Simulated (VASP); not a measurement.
Level of theory: PBE GGA with D3 dispersion (Becke-Johnson damping), VASP's PBE PAW potentials (set 64) (plane waves; VASP).

VASP ran on this input.

File POSCAR:
```
Li2S
1
   -0.0000000000     2.7854707964     2.7854707964
    2.7854707964    -0.0000000000     2.7854707964
    2.7854707964     2.7854707964     0.0000000000
Li S
2 1
Direct
  0.2500000000   0.2500000000   0.2500000000
  0.7500000000   0.7500000000   0.7500000000
  0.0000000000   0.0000000000   0.0000000000
```

INCAR:
```
! general
SYSTEM=Li2S
PREC  =Accurate
ENCUT =520
LREAL =.FALSE.   ! projection in real space or not
LASPH =.TRUE.   ! aspherical one-centre terms

! electronic loop
EDIFF =1E-6   ! SCF stop (eV)
NELM  =100
ALGO  =Normal   ! blocked Davidson

! smearing
ISMEAR=0
SIGMA =0.05   ! width (eV)

! functional
GGA   =PE   ! PBE
IVDW  =12   ! D3, Becke-Johnson

! ions
IBRION=2   ! conjugate gradients
NSW   =60   ! most ionic steps
ISIF  =3
EDIFFG=-0.02

! output
LWAVE =.FALSE.
LCHARG=.FALSE.
```

### KPOINTS
```
Automatic mesh
0
Gamma
6 6 6
0 0 0
```

POTCAR, in this order: Li_sv S (PBE.64 set). Program: vasp_std.

What VASP printed:

### OSZICAR
```
       N       E                     dE             d eps       ncg     rms          rms(c)
DAV:   1     0.391012578184E+02    0.39101E+02   -0.55991E+03   320   0.119E+03
DAV:   2    -0.628341901566E+01   -0.45385E+02   -0.44168E+02   412   0.194E+02
DAV:   3    -0.120175278594E+02   -0.57341E+01   -0.57137E+01   540   0.577E+01
DAV:   4    -0.122579621318E+02   -0.24043E+00   -0.24027E+00   496   0.126E+01
DAV:   5    -0.122609261969E+02   -0.29641E-02   -0.29639E-02   494   0.150E+00    0.403E+00
DAV:   6    -0.119698379443E+02    0.29109E+00   -0.62530E-01   346   0.362E+00    0.311E+00
DAV:   7    -0.119533545971E+02    0.16483E-01   -0.19630E-01   460   0.222E+00    0.186E+00
DAV:   8    -0.119636065576E+02   -0.10252E-01   -0.33192E-02   420   0.126E+00    0.578E-01
DAV:   9    -0.119629446549E+02    0.66190E-03   -0.23120E-03   436   0.273E-01    0.204E-01
DAV:  10    -0.119634496021E+02   -0.50495E-03   -0.11167E-03   358   0.217E-01    0.113E-01
DAV:  11    -0.119634464604E+02    0.31418E-05   -0.50984E-05   456   0.577E-02    0.281E-02
DAV:  12    -0.119634520960E+02   -0.56356E-05   -0.81620E-06   378   0.219E-02    0.376E-03
DAV:  13    -0.119634518628E+02    0.23314E-06   -0.50417E-07   344   0.648E-03
   1 F= -.12810484E+02 E0= -.12810484E+02  d E =-.128105E+02
```

**OUTCAR**
```
------------------------ aborting loop because EDIFF is reached ----------------------------------------
 Edisp (eV)   -0.84703
  FORCE on cell =-STRESS in cart. coord.  units (eV):
  Direction    XX          YY          ZZ          XY          YZ          ZX
  --------------------------------------------------------------------------------------
  Total      -0.03398    -0.03398    -0.03398     0.00000     0.00000     0.00000
  in kB      -1.25971    -1.25971    -1.25971     0.00000     0.00000     0.00000
  external pressure =       -1.26 kB  Pullay stress =        0.00 kB
  volume of cell :       43.22
      direct lattice vectors                 reciprocal lattice vectors
     0.000000000  2.785470796  2.785470796    -0.179502869  0.179502869  0.179502869
     2.785470796  0.000000000  2.785470796     0.179502869 -0.179502869  0.179502869
     2.785470796  2.785470796  0.000000000     0.179502869  0.179502869 -0.179502869
 POSITION                                       TOTAL-FORCE (eV/Angst)
 -----------------------------------------------------------------------------------
      1.39274      1.39274      1.39274        -0.000000     -0.000000     -0.000000
      4.17821      4.17821      4.17821         0.000000      0.000000      0.000000
      0.00000      0.00000      0.00000        -0.000000     -0.000000     -0.000000
 -----------------------------------------------------------------------------------
    total drift:                                0.000000     -0.000000      0.000000
  FREE ENERGIE OF THE ION-ELECTRON SYSTEM (eV)
  ---------------------------------------------------
  free  energy   TOTEN  =       -12.8104840789 eV

  energy  without entropy=      -12.8104840789  energy(sigma->0) =      -12.81048408

 reached required accuracy - stopping structural energy minimisation
```
(Selected blocks of OUTCAR.)

OUTCAR:
```
 val. band max:        1.8965039911   @ k =   0.0000   0.0000   0.0000

 cond. band min:       5.2335129876   @ k =   0.5000   0.5000   0.0000


 Fermi energy:         2.2172873613

 k-point     1 :       0.0000    0.0000    0.0000
  band No.  band energies     occupation
      1     -42.1668      2.00000
      2     -42.1115      2.00000
      3      -9.3128      2.00000
      4       1.8965      2.00000
      5       1.8965      2.00000
      6       1.8965      2.00000
      7       6.5283      0.00000
      8       8.1509      0.00000
      9       8.1509      0.00000
     10       8.1509      0.00000

 k-point     2 :       0.1667    0.0000    0.0000
  band No.  band energies     occupation
      1     -42.1627      2.00000
      2     -42.1147      2.00000
      3      -9.2040      2.00000
      4       0.8737      2.00000
      5       1.7338      2.00000
      6       1.7338      2.00000
      7       7.1722      0.00000
      8       8.5498      0.00000
      9       8.5498      0.00000
     10       8.8654      0.00000

 k-point     3 :       0.3333    0.0000    0.0000
  band No.  band energies     occupation
      1     -42.1520      2.00000
      2     -42.1242      2.00000
      3      -8.9619      2.00000
      4      -0.5928      2.00000
      5       1.4580      2.00000
      6       1.4580      2.00000
      7       7.9575      0.00000
      8       8.6952      0.00000
      9       8.6952      0.00000
     10      10.1434      0.00000

 k-point     4 :       0.5000    0.0000    0.0000
  band No.  band energies     occupation
      1     -42.1379      2.00000
      2     -42.1378      2.00000
      3      -8.8256      2.00000
      4      -1.2020      2.00000
      5       1.3386      2.00000
      6       1.3386      2.00000
      7       8.3341      0.00000
      8       8.4994      0.00000
      9       8.4994      0.00000
     10      10.6464      0.00000

 k-point     5 :       0.1667    0.1667    0.0000
...
```

The compound is Li2S in the antifluorite structure. It was relaxed first, which changed the volume by -8 %. The start is the result of an earlier pass.
